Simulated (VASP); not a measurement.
Here is the system:

```
CELL_PARAMETERS angstrom
      1.80664     1.04306     5.03379
     -1.80664     1.04306     5.03379
      0.00000    -2.08613     5.03379
ATOMIC_POSITIONS crystal
  Na 0.49473 0.49473 0.49473
  C  0.99920 0.99920 0.99920
  N  0.07817 0.07817 0.07817
  O  0.91790 0.91790 0.91790
```

These are PBEsol GGA, VASP's PBE PAW potentials (set 64) (plane waves; VASP) values and carry that method's errors. Settings: 520 eV cut-off, Gaussian smearing of 0.050 eV, potentials Na_pv C N O.

Task: Estimate the band gap (along the path) with the smallest direct gap where there is one.

Result: 
| Property | Value |
|---|---|
| band gap (along the path) | 4.39 eV |
| smallest direct gap (along the path) | 4.56 eV |

The absolute energy has meaning only against runs of the same code, potentials and settings.

The structure comes from a computed database's NaCNO entry (R3m); how it stands against other phases isn't given here. It was relaxed first.
